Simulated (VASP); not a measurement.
Computed with PBEsol GGA, VASP's PBE PAW potentials (set 64) (plane waves; VASP).

Input for VASP

KPOINTS:
```
k-points along high-symmetry lines
12
Line-mode
Reciprocal
  0.000000   0.000000   0.000000 ! GAMMA
  0.000000   0.000000  -0.500000 ! T

  0.000000   0.000000  -0.500000 ! T
 -0.328125   0.328125  -0.500000 ! H_2

 -0.343750   0.328125  -0.187500 ! H_0
  0.000000   0.500000   0.500000 ! L

  0.000000   0.500000   0.500000 ! L
  0.000000   0.000000   0.000000 ! GAMMA

  0.000000   0.000000   0.000000 ! GAMMA
 -0.335938   0.335938   0.000000 ! S_0

 -0.335938   0.328125  -0.343750 ! S_2
 -0.500000   0.000000  -1.000000 ! F

 -0.500000   0.000000  -1.000000 ! F
  0.000000   0.000000   0.000000 ! GAMMA
```

### INCAR
```
ALGO  =  Normal
EDIFF  =  1E-7
ENCUT  =  400
GGA  =  PS
ICHARG  =  11
ISMEAR  =  0
LASPH  =  .True.
LCHARG  =  .False.
LMAXMIX  =  6
LORBIT  =  11
LREAL  =  .False.
LWAVE  =  .False.
NELM  =  100
PREC  =  Accurate
SIGMA  =  0.05
SYSTEM  =  Au2Ir2
```

**POSCAR**
```
Au2Ir2
7.9776010
  0.0000000000   0.2461749003   0.2461749003
  0.2461749003   0.0000000000   0.2461749003
  0.9999999431   0.9999999431  -0.0153003418
Ir Au
2 2
direct
  0.9831984033   0.9831984033   0.0126011975
  0.0168015967   0.0168015967   0.2373988025
  0.0106875647   0.0106875647   0.4919843264
  0.9893124353   0.9893124353   0.7580156736
```

POTCAR, in this order: Ir Au (PBE.64 set). Program: vasp_std. Read from the step before: CHGCAR.

What VASP printed:

**OSZICAR**
```
       N       E                     dE             d eps       ncg     rms          rms(c)
DAV:   1     0.299124083974E+03    0.29912E+03   -0.16964E+04  4048   0.133E+03
DAV:   2    -0.169468273858E+02   -0.31607E+03   -0.30243E+03  4312   0.385E+02
DAV:   3    -0.306766444575E+02   -0.13730E+02   -0.13166E+02  5008   0.790E+01
DAV:   4    -0.309828529744E+02   -0.30621E+00   -0.30590E+00  4288   0.131E+01
DAV:   5    -0.309919099519E+02   -0.90570E-02   -0.90552E-02  5184   0.201E+00
DAV:   6    -0.309921590676E+02   -0.24912E-03   -0.24912E-03  4624   0.313E-01
DAV:   7    -0.309921666852E+02   -0.76175E-05   -0.76167E-05  5272   0.518E-02
DAV:   8    -0.309921669759E+02   -0.29074E-06   -0.29094E-06  4208   0.920E-03
DAV:   9    -0.309921669892E+02   -0.13304E-07   -0.13357E-07  3368   0.184E-03
   1 F= -.30992167E+02 E0= -.30990905E+02  d E =-.252417E-02
```

File OUTCAR:
```
 val. band max:        9.6751578748   @ k =   0.0000   0.4545   0.4545

 cond. band min:       9.6886542280   @ k =  -0.2983   0.2983  -0.5000



 k-point     1 :       0.0000    0.0000    0.0000
  band No.  band energies     occupation
      1      -0.7733      2.00000
      2       1.0821      2.00000
      3       1.1497      2.00000
      4       2.0365      2.00000
      5       4.4468      2.00000
      6       4.9058      2.00000
      7       4.9637      2.00000
      8       4.9637      2.00000
      9       5.0444      2.00000
     10       5.0444      2.00000
     11       6.0586      2.00000
     12       6.0586      2.00000
     13       6.2139      2.00000
     14       6.2139      2.00000
     15       6.3304      2.00000
     16       7.0165      2.00000
     17       7.0165      2.00000
     18       7.1619      2.00000
     19       7.1619      2.00000
     20       8.6220      2.00000
     21       8.6220      2.00000
     22       8.7608      2.00000
     23      10.1216      0.00000
     24      10.1216      0.00000

 k-point     2 :       0.0000    0.0000   -0.0455
  band No.  band energies     occupation
      1      -0.7686      2.00000
      2       0.9948      2.00000
      3       1.2303      2.00000
      4       2.0371      2.00000
      5       4.4446      2.00000
      6       4.9196      2.00000
      7       4.9639      2.00000
      8       4.9639      2.00000
      9       5.0447      2.00000
     10       5.0447      2.00000
     11       6.0586      2.00000
     12       6.0586      2.00000
     13       6.2133      2.00000
     14       6.2133      2.00000
     15       6.3315      2.00000
     16       7.0037      2.00000
     17       7.0037      2.00000
     18       7.1754      2.00000
     19       7.1754      2.00000
     20       8.6224      2.00000
     21       8.6224      2.00000
     22       8.7341      2.00000
     23      10.1205      0.00000
     24      10.1205      0.00000

...
```

This is a metal: the "val. band max" and "cond. band min" are only the highest filled and lowest empty levels among the k-points sampled, and the small distance between them is no band gap. The density is held fixed in this step, so its total energy and stress have no physical meaning. Unless said otherwise, spin-orbit coupling is left out, though it shifts the bands of the heavy elements here.

The structure was generated: Au2Ir2 was put into an ordered model structure (R-3m), which need not be its known phase. It was relaxed first.
